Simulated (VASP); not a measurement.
Input for VASP

### POSCAR
```
TaS2
1
    3.4667550000     0.0000000000     0.0000000000
   -1.7333770000     3.0022980000     0.0000000000
    0.0000000000     0.0000000000     6.3209460000
Ta S
1 2
Direct
  0.0000000000   0.0000000000   0.0000000000
  0.6666670000   0.3333330000   0.7542800000
  0.3333330000   0.6666670000   0.2457200000
```

### INCAR
```
ENCUT = 300
GGA = PE   ! PBE
LORBIT = 11   ! lm-projected
LREAL = .FALSE.   ! projection in real space or not
ISMEAR = -1   ! Fermi-Dirac
GGA_COMPAT = .FALSE.
SYSTEM = TaS2
LWAVE = .FALSE.
MAGMOM = 0.0 0.0 0.0 0.0 0.0 0.0 0.0 0.0 0.0
LASPH = .TRUE.
LSORBIT = .TRUE.
LNONCOLLINEAR = .TRUE.
LMAXMIX = 6   ! l cut-off of mixed one-centre charges
PREC = Accurate
ALGO = Normal
EDIFF = 1E-6   ! SCF stop (eV)
SIGMA = 0.1   ! width (eV)
LCHARG = .FALSE.
ISIF = 2
NELM = 100   ! most electronic steps
```

### KPOINTS
```
Automatic mesh
0
Gamma
9 9 4
0 0 0
```

POTCAR, in this order: Ta_pv S (PBE.64 set). Program: vasp_ncl.

Problem. Translate this PBE+SOC calculation to Quantum ESPRESSO's pw.x.

Solution. One equivalent input (not run):
```
&CONTROL
  calculation = 'scf'
  pseudo_dir = './pseudo'
  outdir = './out'
  tprnfor = .true.
  tstress = .true.
/
&SYSTEM
  ibrav = 0
  nat = 3
  ntyp = 2
  ecutwfc = 58
  occupations = 'smearing'
  smearing = 'fermi-dirac'
  degauss = 0.00735
  input_dft = 'pbe'
  noncolin = .true.
  lspinorb = .true.
/
&ELECTRONS
  conv_thr = 7.3e-08
  electron_maxstep = 100
/
ATOMIC_SPECIES
  Ta 180.948 Ta.upf
  S 32.060 S.upf
CELL_PARAMETERS angstrom
     3.4667550    0.0000000    0.0000000
    -1.7333770    3.0022980    0.0000000
     0.0000000    0.0000000    6.3209460
ATOMIC_POSITIONS crystal
  Ta   0.0000000  0.0000000  0.0000000
  S    0.6666670  0.3333330  0.7542800
  S    0.3333330  0.6666670  0.2457200
K_POINTS automatic
  9 9 4 0 0 0
```
The two are equivalent in intent, not identical: the potentials are each code's own (VASP's PAW set, PseudoDojo norm-conserving files, fully relativistic, in pw.x), so ENCUT and ecutwfc are chosen apart and not converted; conv_thr bounds pw.x's estimated SCF error, while EDIFF bounds the energy change between steps.

The structure comes from a computed database's TaS2 entry; how it stands against other phases isn't given here. The cell was not relaxed at this level. The run is one of a series of settings (GGA_COMPAT = .FALSE., LNONCOLLINEAR = .TRUE., LSORBIT = .TRUE., MAGMOM = 0.0 0.0 0.0 0.0 0.0 0.0 0.0 0.0 0.0, program vasp_ncl against the base run), some of them coarse on purpose.
